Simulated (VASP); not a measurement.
# FeB2 (P4/mmm) in VASP: single point with PBE

Aim: the single point of FeB2 with PBE.

Everything below comes from runs of VASP 6.6.1. Logs are shortened: lines on timing, memory, paths and dates and some standing lists are left out, and cuts for length are marked.

## Step 1: The cell of the first run

It takes space group P4/mmm (No. 123, tetragonal). Conventional cell: a = 2.234 Å, b = 2.234 Å, c = 4.264 Å, α = 90.00°, β = 90.00°, γ = 90.00°. Within 2.6 Å of Fe (site symmetry 4/mmm) lie 8 B at 1.96 Å and 4 Fe at 2.23 Å. B (site symmetry 4mm) has 6 B at 1.95 to 2.32 Å and 4 Fe at 1.96 Å within 2.6 Å.

## Step 2: Single point, PBE

The input, POSCAR:

```
FeB2
1.0
    2.2336120000      0.0000000000      0.0000000000
    0.0000000000      2.2336120000      0.0000000000
    0.0000000000      0.0000000000      4.2642440000
Fe B
1 2
Direct
    0.5000000000      0.5000000000      0.0000000000
    0.0000000000      0.0000000000      0.2717000000
    0.0000000000      0.0000000000      0.7283000000
```

The input, INCAR.step1:

```
SYSTEM = FeB2
PREC = Accurate
ENCUT = 520
EDIFF = 1E-6
ISMEAR = -1
SIGMA = 0.1
LREAL = .FALSE.
LASPH = .TRUE.
NELM = 120
ALGO = Normal
ISIF = 2
LWAVE = .FALSE.
LCHARG = .TRUE.
LMAXMIX = 4
GGA = PE
NBANDS = 14
GGA_COMPAT = .FALSE.
NEDOS = 2001
LORBIT = 11
```

The input, KPOINTS.step1:

```
Automatic mesh
0
G
  15 15 8
  0 0 0
```

The input, INCAR.step2:

```
SYSTEM = FeB2
PREC = Accurate
ENCUT = 520
EDIFF = 1E-6
ISMEAR = -5
SIGMA = 0.1
LREAL = .FALSE.
LASPH = .TRUE.
NELM = 120
ALGO = Normal
ISIF = 2
LWAVE = .FALSE.
LCHARG = .FALSE.
LMAXMIX = 4
GGA = PE
LORBIT = 10
NBANDS = 14
NEDOS = 2001
ICHARG = 11
GGA_COMPAT = .FALSE.
```

The input, KPOINTS.step2:

```
Automatic mesh
0
G
  23 23 12
  0 0 0
```

Potentials or basis: VASP PAW PBE potentials, release 64 (Fe, B).

On the command line:

```console
> cat potpaw_PBE.64/Fe/POTCAR potpaw_PBE.64/B/POTCAR > POTCAR
> cp INCAR.step1 INCAR
> cp KPOINTS.step1 KPOINTS
> mpirun -np 1 vasp_std > vasp.out
> cp INCAR.step2 INCAR
> cp KPOINTS.step2 KPOINTS
> mpirun -np 1 vasp_std > vasp.out
```

OUTCAR:

```text
SYSTEM = FeB2
   PREC = Accurate
   ENCUT = 520
   EDIFF = 1E-6
   ISMEAR = -5
   LREAL = .FALSE.
   LASPH = .TRUE.
   NELM = 120
   ISIF = 2
   GGA = PE
   LORBIT = 10
   ICHARG = 11

 ion  position               nearest neighbor table
   1  0.500  0.500  0.000-   2 1.96   3 1.96   2 1.96   3 1.96   2 1.96   3 1.96   2 1.96   3 1.96

   2  0.000  0.000  0.272-   3 1.95   1 1.96   1 1.96   1 1.96   1 1.96
   3  0.000  0.000  0.728-   2 1.95   1 1.96   1 1.96   1 1.96   1 1.96

  LATTYP: Found a simple tetragonal cell.
 ALAT       =     2.2336120000
 C/A-ratio  =     1.9091247719

  Lattice vectors:

 A1 = (   2.2336120000,   0.0000000000,   0.0000000000)
 A2 = (   0.0000000000,   2.2336120000,   0.0000000000)
 A3 = (   0.0000000000,   0.0000000000,   4.2642440000)

Analysis of symmetry for initial positions (statically):
=====================================================================
 Subroutine PRICEL returns:
 Original cell was already a primitive cell.

 Routine SETGRP: Setting up the symmetry group for a
 simple tetragonal supercell.

 Subroutine GETGRP returns: Found 16 space group operations
 (whereof 16 operations were pure point group operations)
 out of a pool of 16 trial point group operations.

The static configuration has the point symmetry D_4h.

Analysis of symmetry for dynamics (positions and initial velocities):
=====================================================================
 Subroutine PRICEL returns:
 Original cell was already a primitive cell.

 Routine SETGRP: Setting up the symmetry group for a
 simple tetragonal supercell.

 Subroutine GETGRP returns: Found 16 space group operations
 (whereof 16 operations were pure point group operations)
 out of a pool of 16 trial point group operations.

The dynamic configuration has the point symmetry D_4h.

 Subroutine INISYM returns: Found 16 space group operations
 (whereof 16 operations are pure point group operations),
 and found     1 'primitive' translations

----------------------------------------------------------------------------------------

                                     Primitive cell

  volume of cell :      21.2744

  direct lattice vectors                    reciprocal lattice vectors
     2.233612000  0.000000000  0.000000000     0.447705331  0.000000000  0.000000000
     0.000000000  2.233612000  0.000000000     0.000000000  0.447705331  0.000000000
     0.000000000  0.000000000  4.264244000     0.000000000  0.000000000  0.234508157

  length of vectors
     2.233612000  2.233612000  4.264244000     0.447705331  0.447705331  0.234508157

[... 107 lines left out ...]
  Thomas-Fermi vector in A             =   2.544504
   LORBIT       =     10    0 simple, 1 ext, 2 COOP (PROOUT), +10 PAW based schemes
   GGA     = PE    functional components
   LHFCALC =     F    Hartree Fock is set to
   AEXX    =    0.0000 exact exchange contribution
   IVDW    =     0    specifies the selected vdW correction
   LEPSILON=     F    determine dielectric tensor
   LRPA    =     F    only Hartree local field effects (RPA)
 non-spin polarized calculation
 Fermi weights with tetrahedron method with Bloechl corrections
  energy-cutoff  :      520.00
  volume of cell :       21.27
 maximum number of plane-waves:       588
 NGX is ok and might be reduce to    18

 number of electron      14.0000012 magnetization

 Free energy of the ion-electron system (eV)
  ---------------------------------------------------
  ext. energy  EPLUGINS =         0.00000000
  ---------------------------------------------------
  free energy    TOTEN  =       -19.88607466 eV

  energy without entropy =      -19.88607466  energy(sigma->0) =      -19.88607466

 E-fermi :   7.9885     XC(G=0): -13.3187

 val. band max:        8.0232702252   @ k =   0.0870   0.0870   0.1667
 cond. band min:       7.9743220269   @ k =   0.3043   0.0435   0.3333
 fundamental gap:     -0.0489481983
 Fermi energy:         7.9884842043

 k-point     1 :       0.0000    0.0000    0.0000
  band No.  band energies     occupation
      1      -6.1068      2.00000
      2      -0.2987      2.00000
      3       0.8931      2.00000
      4       3.4152      2.00000
      5       6.9828      2.00000
      6       6.9828      2.00000
      7       7.5909      2.00000
      8       8.6768      0.00000
      9      15.0371      0.00000
     10      15.0371      0.00000
     11      17.3537      0.00000
     12      19.9566      0.00000
     13      19.9566      0.00000
     14      26.4218      0.00000
[... 377 lines left out ...]
      1      -5.6835      2.00000
      2       0.1192      2.00000
      3       0.9166      2.00000
      4       3.5937      2.00000
      5       6.6056      2.00000
      6       7.2340      2.00000
      7       7.6058      2.00000
      8       8.1601     -0.01698
      9      13.9772      0.00000
     10      14.8245      0.00000
     11      17.7855      0.00000
     12      18.8417      0.00000
     13      19.5408      0.00000
     14      27.2915      0.00000

 [... further k-points ...]

------------------------ aborting loop because EDIFF is reached ----------------------------------------

  FORCE on cell =-STRESS in cart. coord.  units (eV):
  Direction    XX          YY          ZZ          XY          YZ          ZX
  --------------------------------------------------------------------------------------
  -------------------------------------------------------------------------------------
  Total       10.4377984     10.4377984      5.0677104      0.0000000      0.0000000     -0.0000000
  in kB      786.0713546    786.0713546    381.6496391      0.0000000      0.0000000     -0.0000000
  external PRESSURE =     651.2641161 kB  Pullay stress =       0.0000000 kB

 VOLUME and BASIS-vectors are now :
 -----------------------------------------------------------------------------
  energy-cutoff  :      520.00
  volume of cell :       21.27
      direct lattice vectors                 reciprocal lattice vectors
     2.233612000  0.000000000  0.000000000     0.447705331  0.000000000  0.000000000
     0.000000000  2.233612000  0.000000000     0.000000000  0.447705331  0.000000000
     0.000000000  0.000000000  4.264244000     0.000000000  0.000000000  0.234508157

 POSITION                                       TOTAL-FORCE (eV/Angst)
 -----------------------------------------------------------------------------------
      1.11681      1.11681      0.00000         0.000000      0.000000      0.000000
      0.00000      0.00000      1.15860         0.000000      0.000000      3.718814
      0.00000      0.00000      3.10565        -0.000000     -0.000000     -3.718814
 -----------------------------------------------------------------------------------
    total drift:                                0.000000     -0.000000      0.000000

  FREE ENERGIE OF THE ION-ELECTRON SYSTEM (eV)
  ---------------------------------------------------
  free  energy   TOTEN  =       -19.8860746577 eV

  energy  without entropy=      -19.8860746577  energy(sigma->0) =      -19.88607466

 total charge

# of ion       s       p       d       tot
------------------------------------------
    1        0.685   1.169   7.007   8.861
    2        0.710   1.164   0.000   1.874
    3        0.710   1.164   0.000   1.874
--------------------------------------------------
tot          2.105   3.497   7.007  12.609
```

It took 3.1 min on 1 thread of Intel Xeon (Emerald Rapids), shared host; peak memory 0.29 GiB.

Results:

```yaml
Valence_electrons_inside_the_program's_atomic_spheres: Fe 8.86; B 1.87
```

Caveat: the run has no spin polarisation. Spin polarisation is off, so any magnetic state and its effect on volume and gap are missing.
